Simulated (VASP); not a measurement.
Computed with PBEsol GGA, VASP's PBE PAW potentials (set 64) (plane waves; VASP 6.6.1).

A VASP calculation is set up with these files.

### INCAR
```
! general
SYSTEM  = Ag
PREC    = Accurate
ENCUT   = 500   ! plane-wave cut-off (eV)
LREAL   = .False.   ! projection in real space or not
LASPH   = .True.   ! aspherical one-centre terms

! electronic loop
EDIFF   = 1E-6
NELM    = 100   ! most electronic steps
ALGO    = Normal   ! blocked Davidson
LMAXMIX = 4

! smearing
ISMEAR  = 1
SIGMA   = 0.1

! functional
GGA     = PS   ! PBEsol

! ions
IBRION  = 2   ! conjugate gradients
NSW     = 40   ! most ionic steps
ISIF    = 3
EDIFFG  = -0.02
PSTRESS = 300

! output
LWAVE   = .False.
LCHARG  = .False.
```

**KPOINTS**
```
Automatic mesh
0
gamma
 16 16 16
```

**POSCAR**
```
Ag
1.0
  0.0000000000   1.9206903701   1.9206903701
  1.9206903701   0.0000000000   1.9206903701
  1.9206903701   1.9206903701   0.0000000000
Ag
1
Direct
  0.0000000000   1.0000000000   0.0000000000
```

POTCAR, in this order: Ag (PBE.64 set). Program: vasp_std.

### Question
Predict the energy per atom (σ→0) and band gap (on the k-mesh).

### Answer

| Property | Value |
|---|---|
| energy per atom (σ→0) | -3.116 eV/atom |
| band gap (on the k-mesh) | none (metal, semimetal or under 0.01 eV) |

**OSZICAR**
```
...
DAV:   5    -0.350992744667E+01   -0.40511E-05   -0.40512E-05  2893   0.607E-02    0.927E+00
DAV:   6    -0.314568566050E+01    0.36424E+00   -0.14339E+00  2649   0.135E+01    0.525E+00
DAV:   7    -0.312220023084E+01    0.23485E-01   -0.41076E-02  2824   0.220E+00    0.259E+00
DAV:   8    -0.311618311352E+01    0.60171E-02   -0.12296E-03  2668   0.410E-01    0.149E-01
DAV:   9    -0.311619284847E+01   -0.97349E-05   -0.12794E-05  2996   0.386E-02    0.106E-02
DAV:  10    -0.311619639668E+01   -0.35482E-05   -0.24999E-06  2815   0.145E-02    0.569E-03
DAV:  11    -0.311619622873E+01    0.16796E-06   -0.12824E-07  1335   0.427E-03
   1 F= -.46273501E+00 E0= -.46270928E+00  d E =-.462735E+00
```

The compound is Ag in the fcc structure. It was relaxed first under an external pressure of 30 GPa. F and E0 in the last line of OSZICAR include the pressure–volume term; the energy per atom doesn't.
